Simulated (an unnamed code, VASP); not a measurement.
# Cross-check of TiSe2 between VASP and the unnamed code, part 2 of 2

Aim: how closely do two programs agree when they are given the same cell, functional and k mesh? The cell is taken from a series of runs on this material, whose earlier steps may have relaxed, scaled, displaced or heated it; both programs get it as it stands.

VASP 6.6.1 and the unnamed code.

So far: Starting point; VASP: zone-centre phonons, PBEsol.

**3. The unnamed code: zone-centre phonons, PBEsol**

Level of this step: the unnamed code beside VASP: Kohn-Sham DFT, plane waves, PBEsol (unnamed code).

The unnamed code runs on its PAW soft_1 files.

The same cell, functional, mesh and smearing now go to the unnamed code, which takes its cutoff from its data sets.

Input file input.yaml:

```yaml
crystal:
  lattice:
    - [3.5353405162, 0.0, 0.0]
    - [-1.7676702581, 3.0616946981, 0.0]
    - [0.0, 0.0, 29.9272]
  atoms:
    - { symbol: Ti, position: [0.0, 0.0, 0.3341441899] }
    - { symbol: Se, position: [0.3333333333, 0.6666666667, 0.3849431866] }
    - { symbol: Se, position: [0.6666666667, 0.3333333333, 0.2833451932] }
  periodic: [true, true, false]
kpoints:
  mp_grid: { grid: [15, 15, 1] }
hamiltonian:
  xc: pbesol
  pseudopotentials: { kind: paw, paw: { folder: soft_1 }, xc_functional: pbe }
scf:
  occupations: { method: methfessel_paxton, width: 0.2 }
output:
  eigenvalues: true
phonons:
  method: dfpt
```

On the command line:

```bash
> dft run input.yaml --threads 4 --pin off --max-ram 16384MiB --backend cpu --events-out ev --progress --plain --runs-dir out
```

Numbers of over 12 decimals in the logs are rounded to 6 here.

The program printed:

```text
Warning: crystal.symmetry: narrowed to the stabiliser of the run's FFT grids — unitary ops 12 → 6. A phonons.method: dfpt run fills in the rows of the dynamical matrix that it does not solve by its symmetry operations, which is exact only for operations that map its FFT grids onto themselves: filled in by any other, the frequencies could depend on the order in which like atoms are typed, or, by more than the grids' own error, on where the crystal sits among the grids' points. Excluded: 6 operations. The run can therefore solve more perturbations, solve them on more k-points, or both, and cost more. [rest of the remark cut]
Engine: dft, aarch64-unknown-linux-gnu
Pseudopotentials: kind: paw
Pseudopotential: Ti, paw, valence charge 12, recommended cutoff 420 eV (normal), soft_1/Ti.paw
Pseudopotential: Se, paw, valence charge 16, recommended cutoff 420 eV (normal), soft_1/Se.paw
Functional definition: PBEsol
  exchange = pbesol_x
  correlation = pbesol_c
Crystal: 3 atoms, lattice volume = 323.936 Å³
Basis set: ecut = 420 eV, 6299 PW (Γ), exchange–correlation on 48×48×432 points (8 copies of the dense FFT grid, shifted against one another)
Bands: 27, of which v1, the nominal top of the filled ones, is band 22 counted from 1 (21 counted from 0)
Symmetry: 12 space group operations
k-points: 64 of 225 (irreducible under 2 space group operations, time reversal used)
Non-local potential: Ti, projectors of the file, l = 0: 3, l = 1: 2, l = 2: 3, l = 3: 1
Non-local potential: Se, projectors of the file, l = 0: 2, l = 1: 2, l = 2: 3, l = 3: 1
PAW form: soft (Blöchl's): semilocal exchange-correlation on the pseudo side does not see the compensation charge
PAW frozen core: Ti, regenerated for the run's functional, and the local potential with it (the file was generated under x = pbe(κ = 0.804, μ = 0.219515), c = pbe(β = 0.066725))
PAW frozen core: Se, regenerated for the run's functional, and the local potential with it (the file was generated under x = pbe(κ = 0.804, μ = 0.219515), c = pbe(β = 0.066725))
PAW one-centre angular grid: Ti, 590 points (default); XC on 64 Gauss nodes
PAW one-centre angular grid: Se, 590 points (default); XC on 64 Gauss nodes
Initial density: superposition of atomic densities (neutral atoms: chi_scale 0, normalization atom)
Initial wavefunctions: pseudopotential atomic-orbital guess
Functional: x = pbesol(κ = 0.804, μ = 0.123457), c = pbesol(β = 0.046)
SCF iter   1: F=—  HF=-13326.241627 eV  |F-HF|=—  |Δ(HF+E_count)|=         —  Δρ=2.39e-2  dr2=2.24e0  ethr=3.10e-3  ⟨swp⟩=11.3  Hψ=10050  notcnv=0
preconditioner: auto → LDOS  [metal: Δε(μ)=0.083 eV  Ē_g=7.649 eV  σ=0.200 eV  W_gap=0.33  n_scr=18 (ndim 8)  ℏωp=8.3 eV  f_vac=0.767  D(μ)=0.33/eV (n_scr^D=4)  β→1.0]
SCF iter   2: F=—  HF=-13327.251358 eV  |F-HF|=—  |Δ(HF+E_count)|=    1.01e0  S|Δr|=    0.00e0  Δρ=5.13e-2  dr2=1.17e1  ethr=3.10e-3  ⟨swp⟩=4.3  Hψ=4939  notcnv=0  defer=6  recentre
SCF iter   3: F=—  HF=-13325.731333 eV  |F-HF|=—  |Δ(HF+E_count)|=    1.52e0  S|Δr|=    0.00e0  Δρ=1.01e-2  dr2=4.33e-1  ethr=3.10e-3  ⟨swp⟩=4.0  Hψ=4450  notcnv=0  defer=7
SCF iter   4: F=—  HF=-13325.659938 eV  |F-HF|=—  |Δ(HF+E_count)|=   7.14e-2  S|Δr|=    0.00e0  Δρ=1.90e-3  dr2=1.70e-2  ethr=9.83e-4  ⟨swp⟩=2.6  Hψ=3047  notcnv=0  defer=4
SCF iter   5: F=—  HF=-13325.652994 eV  |F-HF|=—  |Δ(HF+E_count)|=   6.94e-3  S|Δr|=    0.00e0  Δρ=2.29e-4  dr2=1.44e-4  ethr=3.85e-5  ⟨swp⟩=3.0  Hψ=2841  notcnv=0  defer=4
SCF iter   6: F=—  HF=-13325.653066 eV  |F-HF|=—  |Δ(HF+E_count)|=   7.23e-5  S|Δr|=    0.00e0  Δρ=7.40e-5  dr2=1.97e-5  ethr=3.27e-7  ⟨swp⟩=3.1  Hψ=3864  notcnv=0  defer=4
SCF iter   7: F=—  HF=-13325.653063 eV  |F-HF|=—  |Δ(HF+E_count)|=   2.80e-6  S|Δr|=    0.00e0  Δρ=2.52e-5  dr2=1.83e-6  ethr=4.47e-8  ⟨swp⟩=2.8  Hψ=3324  notcnv=0  defer=4
SCF iter   8: F=—  HF=-13325.653119 eV  |F-HF|=—  |Δ(HF+E_count)|=   5.63e-5  S|Δr|=    0.00e0  Δρ=5.29e-6  dr2=1.07e-7  ethr=4.16e-9  ⟨swp⟩=3.3  Hψ=3801  notcnv=0  defer=4
SCF iter   9: F=—  HF=-13325.653119 eV  |F-HF|=—  |Δ(HF+E_count)|=   3.15e-9  S|Δr|=    0.00e0  Δρ=7.14e-7  dr2=1.47e-9  ethr=2.43e-10  ⟨swp⟩=3.9  Hψ=3693  notcnv=0  defer=4
SCF iter  10: F=—  HF=-13325.653119 eV  |F-HF|=—  |Δ(HF+E_count)|=   4.05e-9  S|Δr|=    0.00e0  Δρ=9.49e-8  dr2=2.99e-11  ethr=3.34e-12  ⟨swp⟩=3.1  Hψ=3636  notcnv=0  defer=4
SCF iter  11: F=-13325.653119 eV  HF=-13325.653119 eV  |F-HF|=1.27e-11  |Δ(HF+E_count)|=  7.93e-10  S|Δr|=    0.00e0  Δρ=2.55e-8  dr2=2.58e-12  ethr=1.00e-12  ⟨swp⟩=13.4  Hψ=12119  notcnv=0
SCF 1 converged in 11 iterations: F = -13325.653119 eV  dr2 = 2.58e-12
  greatest PAW one-centre occupation: 1.000 electrons in one spin orbital (limit 2), on the Se atom at site 2 (counted from 0), in its partial waves of l = 2
DFPT response loops at Γ: preconditioner auto → none (partly filled bands, converged f_vac=0.774); β = 0.50; Broyden in place of MSR1
SCF converged after 11 iterations
Stability not checked: this state was not tested for a lower state beside it, because cold or Methfessel-Paxton smearing, or corrected tetrahedra, fill the levels in a way that the test cannot read (fill_not_monotonic; see scf.lower_state_search)
Free energy (F): -13325.653119 eV
Harris-Foulkes:  -13325.653119 eV  (|F-HF|=1.27e-11)
Internal energy: -13325.654360 eV  (E = F + TS)
E sigma→0 (E₀):  -13325.653429 eV
Entropy (-TS):   0.001240 eV (0.413 meV/atom)
Fermi energy:    -5.380451 eV
--- Per-component energies (eV) ---
  E_band       = -1580.551546
  E_kinetic    = 500.604634
  E_local      = -101516.074247  (includes V_loc(G=0)·N_el)
  E_nonlocal   = -644.814572
  E_hartree    = 50477.752761
  E_xc         = -284.412980
  E_vxc        = -325.605119  (∫ρ·V_xc dr)
  E_paw        = -5188.768559  (= ΣΔE_a)
  E_vpaw       = -550.166997  (= ΣTr[D̂ρ^β])
  E_aug_tail   = -0.000809  (compensation charges beyond the density's cutoff)
  E_ewald      = 43327.903125
  E_core_change = 2.156288  (= ΣΔE_core)
  E_smearing   = 0.001240  (= −TS)
  E_closure    = 0.000000  (closes the sum)
  Σ components = -13325.653119   (vs F -13325.653119, Δ=0.00e0)
--- Band table (eV; the first three rows and the last of 64) ---
  k-point 0: bands = [... 18 lower, -7.6667, -6.7287, -4.9563, -4.9563, -4.9152, -4.9152, -4.5313, -1.7743, ... 1 higher]
  k-point 1: bands = [... 18 lower, -7.6520, -6.5580, -5.5912, -5.3716, -4.7911, -4.5248, -4.3173, -2.0588, ... 1 higher]
  k-point 2: bands = [... 18 lower, -7.6152, -6.5126, -6.3057, -5.7814, -4.8539, -4.1955, -4.0776, -2.5434, ... 1 higher]
  k-point 63: bands = [... 18 lower, -8.2100, -8.0238, -7.7682, -6.9952, -4.5349, -4.0476, -3.8170, -2.8283, ... 1 higher]
--- Phonons (Γ-DFPT): 6 representative perturbations + reference, on 64 of 225 k-points (Σ response iterations 29) ---
  ASR residual: 6.787e-5 → 0.000e0 eV/Å²; symmetrization residual: 1.068e-5 eV/Å²
  The last average, over the group as it would stand without the narrowing to the FFT grids, took up to 3.292e-6 eV/Å² of the zone centre's force constants
  ASR residual per site (eV/Å²): 6.79e-5 5.18e-6 1.01e-5
  Γ frequencies (cm⁻¹): 0.00 0.00 0.00 129.22 129.22 137.18 137.18 189.21 293.81
  non-analytic LO–TO correction: not included (Born effective charges unavailable; polar crystals: no LO–TO splitting at Γ)
```

It took 3.5 min on 4 threads of Arm Neoverse N1, shared host; peak memory 2.1 GiB.

**4. Differences**

Known differences besides the potentials themselves: the unnamed code cuts the interaction across the vacuum, VASP repeats the sheet without a dipole correction; the data sets hold 44 valence electrons in the unnamed code (on its PAW soft_1 files) and 24 in VASP; the cutoff is 420 eV in the unnamed code and 500 eV in VASP; the unnamed code makes its cores anew for this functional, VASP keeps those of its PBE data sets. Total energies have different zeros and are not compared.

The two programs side by side:

| quantity | unnamed code | VASP | difference |
| --- | --- | --- | --- |
| optical mode 1 to 2 (cm⁻¹) | 129.2 | 131.3 | -1.58 % |
| optical mode 3 to 4 (cm⁻¹) | 137.2 | 137.7 | -0.37 % |
| optical mode 5 (cm⁻¹) | 189.2 | 189.5 | -0.15 % |
| optical mode 6 (cm⁻¹) | 293.8 | 294.6 | -0.27 % |

Modes are paired by rising frequency, not by their patterns, so a pair may set unlike modes beside each other; they are those without the splitting of longitudinal modes. Where the cell holds vacuum, a pressure given here is an average over it and none of the material.

**5. Summary of results**

```
r.m.s. difference of the optical zone-centre modes, each program's sorted by frequency (zone-centre phonons, PBEsol) : 1.3 cm⁻¹
difference in optical mode 1 to 2 (zone-centre phonons, PBEsol)                                                      : -1.6 %
```

What this shows: The r.m.s. difference of the optical zone-centre modes, each program's sorted by frequency is 1.3 cm⁻¹ (zone-centre phonons, PBEsol). The data sets hold unlike numbers of valence electrons (44 in the unnamed code and 24 in VASP), so part of the differences may come from the potentials. Among the rows given in per cent, the largest difference of the zone-centre phonons, PBEsol pair is in optical mode 1 to 2, -1.6 %. Such differences can come from data sets, numerical settings and the points named under the comparisons, not from the functional's error against experiment.

[Lines on the potential files, build, host, timing and source positions are cut from VASP's logs without a mark.]

[Logs are printed without paths, hosts, clocks, repeated set-up lines and the standing remarks that a program may print on its own settings, such as how far it seeks lower states.]

[Hosts, paths, dates, database ids (printed as entryN), source tags and the programs' standing remarks are cut or masked in the printed files.]

[VASP runs that did not converge can be left out without a line of their own.]
